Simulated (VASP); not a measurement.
All values below come from exact exchange on PBE orbitals, VASP's PBE PAW potentials (set 64) (plane waves; VASP).

VASP ran on this input.

**INCAR**
```
SYSTEM = LiF
PREC = Normal
ENCUT = 500
EDIFF = 1E-8
NELM = 1
ALGO = Eigenval
LREAL = .FALSE.
LASPH = .TRUE.
ISMEAR = 0
SIGMA = 0.01
GGA = PE
LWAVE = .FALSE.
LCHARG = .FALSE.
AEXX = 1.0
ALDAC = 0.0
AGGAC = 0.0
LHFCALC = .TRUE.
PRECFOCK = Normal
ISYM = 3
```

### KPOINTS
```
kpoints
0
gamma
  4 4 4
```

### POSCAR
```
LiF
1
    0.0000000000     2.0673610000     2.0673610000
    2.0673610000     0.0000000000     2.0673610000
    2.0673610000     2.0673610000     0.0000000000
Li F
1 1
Direct
  0.0000000000   0.0000000000   0.0000000000
  0.5000000000   0.5000000000   0.5000000000
```

POTCAR, in this order: Li_sv_GW F_GW_new (PBE.64 set). Program: vasp_std. Read from the step before: WAVECAR.

Output of the run:

**OUTCAR**
```
 ion  position               nearest neighbor table
   1  0.000  0.000  0.000-
   2  0.500  0.500  0.500-
  LATTYP: Found a face centered cubic cell.
 ALAT       =     4.1347220000
 Subroutine PRICEL returns:
 Original cell was already a primitive cell.
 Subroutine GETGRP returns: Found 48 space group operations
The static configuration has the point symmetry O_h .
The dynamic configuration has the point symmetry O_h .
 Subroutine INISYM returns: Found 48 space group operations
 Subroutine IBZKPT returns following result:
 Found      8 irreducible k-points:

 Following reciprocal coordinates:
            Coordinates               Weight
  0.000000  0.000000  0.000000      1.000000
  0.250000  0.000000  0.000000      8.000000
  0.500000  0.000000  0.000000      4.000000
  0.250000  0.250000  0.000000      6.000000
  0.500000  0.250000  0.000000     24.000000
 -0.250000  0.250000  0.000000     12.000000
  0.500000  0.500000  0.000000      3.000000
 -0.250000  0.500000  0.250000      6.000000
 Subroutine IBZKPT_HF returns following result:
   k-points           NKPTS =      8   k-points in BZ     NKDIM =     64   number of bands    NBANDS=      9
   number of dos      NEDOS =    301   number of ions     NIONS =      2
   total plane-waves  NPLWV =   4096
   dimension x,y,z NGX =    16 NGY =   16 NGZ =   16
   dimension x,y,z NGXF=    32 NGYF=   32 NGZF=   32
   ions per type =               1   1
   PREC   = normal    normal or accurate (medium, high low for compatibility)
   ISTART =      1    job   : 0-new  1-cont  2-samecut
   ICHARG =      0    charge: 1-file 2-atom 10-const
   ISPIN  =      1    spin polarized calculation?
   LNONCOLLINEAR =      F non collinear calculations
   LSORBIT =      F    spin-orbit coupling
   INIWAV =      1    electr: 0-lowe 1-rand  2-diag
   ENCUT  =  500.0 eV  36.75 Ry    6.06 a.u.   5.33  5.33  5.33*2*pi/ulx,y,z
   NELM   =      1;   NELMIN=  2; NELMDL=  0     # of ELM steps
...
```

OSZICAR:
```
       N       E                     dE             d eps       ncg     rms          rms(c)
EIG:   1    -0.197081466951E+02   -0.19708E+02    0.00000E+00     0   0.000E+00
   1 F= -.19708147E+02 E0= -.19708147E+02  d E =-.137426E-71
```

### OUTCAR
```
------------------------ aborting loop because EDIFF is reached ----------------------------------------
  volume of cell :       17.67
      direct lattice vectors                 reciprocal lattice vectors
     0.000000000  2.067361000  2.067361000    -0.241854229  0.241854229  0.241854229
     2.067361000  0.000000000  2.067361000     0.241854229 -0.241854229  0.241854229
     2.067361000  2.067361000  0.000000000     0.241854229  0.241854229 -0.241854229
  FREE ENERGIE OF THE ION-ELECTRON SYSTEM (eV)
  ---------------------------------------------------
  free  energy   TOTEN  =       -19.7081466951 eV

  energy  without entropy=      -19.7081466951  energy(sigma->0) =      -19.70814670

  exchange ACFDT corr.  =         0.00000000  see jH, gK, PRB 81, 115126
```
(Selected blocks of OUTCAR.)

The energy is the Hartree–Fock energy on PBE orbitals and holds no correlation energy.

The compound is LiF in the rock salt structure. This cell is one point of a volume scan, at 1.08 of the reference volume. The k-mesh is coarse (spacing up to 0.66 per Å, 2π included), so the numbers may not be converged in it.
